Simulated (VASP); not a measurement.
Method: PBE GGA with D3 dispersion (Becke-Johnson damping), VASP's PBE PAW potentials (set 64) (plane waves; VASP).

Input for VASP

File POSCAR:
```
TiSe2
1
    3.4874027001     0.0000000000     0.0000000000
   -1.7437013500     3.0201793989     0.0000000000
    0.0000000000     0.0000000000     5.8664426619
Ti Se
1 2
Direct
  0.0000000000   0.0000000000   0.0000000000
  0.3333330000   0.6666670000   0.2550000000
  0.6666670000   0.3333330000   0.7450000000
```

### INCAR
```
ALGO=Fast
EDIFF=1E-5
EDIFFG=-0.03
ENCUT=400
GGA=PE
IBRION=2
ISIF=2
ISMEAR=1
IVDW=12
LASPH=.True.
LCHARG=.False.
LMAXMIX=4
LREAL=.False.
LWAVE=.False.
NELM=100
NELMIN=4
NSW=20
PREC=Normal
SIGMA=0.1
SYSTEM=TiSe2
```

KPOINTS:
```
Automatic mesh
0
Gamma
14 14 7
0 0 0
```

POTCAR, in this order: Ti_sv Se (PBE.64 set). Program: vasp_std.

The run wrote:

OSZICAR:
```
       N       E                     dE             d eps       ncg     rms          rms(c)
DAV:   1     0.177185125100E+03    0.17719E+03   -0.10149E+04  4616   0.123E+03
DAV:   2    -0.475359162229E+01   -0.18194E+03   -0.18009E+03  5224   0.336E+02
DAV:   3    -0.204724613812E+02   -0.15719E+02   -0.15374E+02  6976   0.941E+01
DAV:   4    -0.208689736236E+02   -0.39651E+00   -0.39638E+00  5904   0.150E+01
DAV:   5    -0.208824643594E+02   -0.13491E-01   -0.13490E-01  7072   0.228E+00    0.130E+01
RMM:   6    -0.189453282164E+02    0.19371E+01   -0.19308E+01  5930   0.356E+01    0.612E+00
RMM:   7    -0.180531344008E+02    0.89219E+00   -0.21623E+00  5542   0.157E+01    0.389E+00
RMM:   8    -0.181186796609E+02   -0.65545E-01   -0.18375E+00  5985   0.958E+00    0.217E+00
RMM:   9    -0.180718648568E+02    0.46815E-01   -0.48255E-01  5680   0.722E+00    0.113E+00
RMM:  10    -0.180712109364E+02    0.65392E-03   -0.17459E-01  6586   0.271E+00    0.317E-01
RMM:  11    -0.180752775640E+02   -0.40666E-02   -0.71201E-02  6741   0.160E+00    0.168E-01
RMM:  12    -0.180801837336E+02   -0.49062E-02   -0.51843E-02  7020   0.107E+00    0.250E-01
RMM:  13    -0.180845956114E+02   -0.44119E-02   -0.38679E-02  6759   0.950E-01    0.571E-01
RMM:  14    -0.180860376438E+02   -0.14420E-02   -0.12578E-02  7026   0.551E-01    0.696E-01
RMM:  15    -0.180843266598E+02    0.17110E-02   -0.13604E-02  6303   0.105E+00    0.223E-01
RMM:  16    -0.180845231096E+02   -0.19645E-03   -0.44209E-03  6570   0.469E-01    0.830E-02
RMM:  17    -0.180847621204E+02   -0.23901E-03   -0.27273E-03  6687   0.276E-01    0.847E-02
RMM:  18    -0.180848756331E+02   -0.11351E-03   -0.12697E-03  6161   0.172E-01    0.862E-02
RMM:  19    -0.180849624152E+02   -0.86782E-04   -0.79025E-04  6262   0.160E-01    0.851E-02
RMM:  20    -0.180848770602E+02    0.85355E-04   -0.71498E-04  6089   0.181E-01    0.439E-02
RMM:  21    -0.180848903462E+02   -0.13286E-04   -0.72530E-04  6001   0.165E-01    0.111E-01
RMM:  22    -0.180849122921E+02   -0.21946E-04   -0.30062E-04  5652   0.874E-02    0.124E-01
RMM:  23    -0.180849211801E+02   -0.88879E-05   -0.16497E-04  4469   0.596E-02    0.130E-01
RMM:  24    -0.180849280477E+02   -0.68677E-05   -0.11412E-04  5273   0.668E-02    0.160E-01
RMM:  25    -0.180849325252E+02   -0.44774E-05   -0.65755E-05  3707   0.457E-02
   1 F= -.19429986E+02 E0= -.19430143E+02  d E =-.194300E+02
       N       E                     dE             d eps       ncg     rms          rms(c)
DAV:   1    -0.181112606475E+02   -0.26333E-01   -0.22185E+00  4816   0.715E+00    0.533E-01
RMM:   2    -0.181172854649E+02   -0.60248E-02   -0.74476E-02  5121   0.181E+00    0.414E-01
RMM:   3    -0.181177607595E+02   -0.47529E-03   -0.11348E-02  5783   0.850E-01    0.210E-01
RMM:   4    -0.181178415689E+02   -0.80809E-04   -0.23396E-03  6128   0.377E-01    0.164E-01
RMM:   5    -0.181178448933E+02   -0.33244E-05   -0.10720E-03  6200   0.264E-01    0.266E-02
RMM:   6    -0.181178789067E+02   -0.34013E-04   -0.41499E-04  6129   0.125E-01    0.190E-02
RMM:   7    -0.181178931605E+02   -0.14254E-04   -0.18805E-04  5511   0.727E-02    0.721E-03
RMM:   8    -0.181178998360E+02   -0.66755E-05   -0.84820E-05  4599   0.520E-02
   2 F= -.19463926E+02 E0= -.19463997E+02  d E =-.339408E-01
       N       E                     dE             d eps       ncg     rms          rms(c)
DAV:   1    -0.181204087577E+02   -0.25156E-02   -0.10103E+00  4688   0.481E+00    0.351E-01
RMM:   2    -0.181233017875E+02   -0.28930E-02   -0.34445E-02  5214   0.123E+00    0.246E-01
RMM:   3    -0.181235373536E+02   -0.23557E-03   -0.54197E-03  5829   0.591E-01    0.128E-01
RMM:   4    -0.181235535293E+02   -0.16176E-04   -0.11051E-03  6016   0.250E-01    0.996E-02
RMM:   5    -0.181235690206E+02   -0.15491E-04   -0.52969E-04  6049   0.169E-01    0.183E-02
RMM:   6    -0.181235825218E+02   -0.13501E-04   -0.18937E-04  5778   0.905E-02    0.115E-02
RMM:   7    -0.181235893700E+02   -0.68482E-05   -0.97089E-05  4943   0.566E-02
   3 F= -.19470203E+02 E0= -.19470264E+02  d E =-.402171E-01
```

### OUTCAR
```
------------------------ aborting loop because EDIFF is reached ----------------------------------------
 Edisp (eV)   -1.34661
  FORCE on cell =-STRESS in cart. coord.  units (eV):
  Direction    XX          YY          ZZ          XY          YZ          ZX
  --------------------------------------------------------------------------------------
  Total      -0.15012    -0.15012    -0.13032    -0.00000    -0.00000     0.00000
  in kB      -3.89268    -3.89268    -3.37925    -0.00000    -0.00000     0.00000
  external pressure =       -3.72 kB  Pullay stress =        0.00 kB
  volume of cell :       61.79
      direct lattice vectors                 reciprocal lattice vectors
     3.487402700  0.000000000  0.000000000     0.286746351  0.165553079  0.000000000
    -1.743701350  3.020179399  0.000000000     0.000000000  0.331106159  0.000000000
     0.000000000  0.000000000  5.866442662     0.000000000  0.000000000  0.170461054
  FREE ENERGIE OF THE ION-ELECTRON SYSTEM (eV)
  ---------------------------------------------------
  free  energy   TOTEN  =       -19.4702026562 eV

  energy  without entropy=      -19.4703861303  energy(sigma->0) =      -19.47026381

 reached required accuracy - stopping structural energy minimisation
```
(Selected blocks of OUTCAR.)

### CONTCAR
```
TiSe2
   1.00000000000000
     3.4874027001000001    0.0000000000000000    0.0000000000000000
    -1.7437013500000000    3.0201793988999999    0.0000000000000000
     0.0000000000000000    0.0000000000000000    5.8664426618999999
  Ti              Se
     1     2
Direct
     0.0000000000000000    0.0000000000000000    0.0000000000000000
     0.3333330000000032    0.6666669999999968    0.2648453610140134
     0.6666669999999968    0.3333330000000032    0.7351546389859867
```

The compound is TiSe2 in the 1T layered structure. This run relaxes the ions in a fixed cell. Symmetry was kept, so distortions that lower it aren't found.
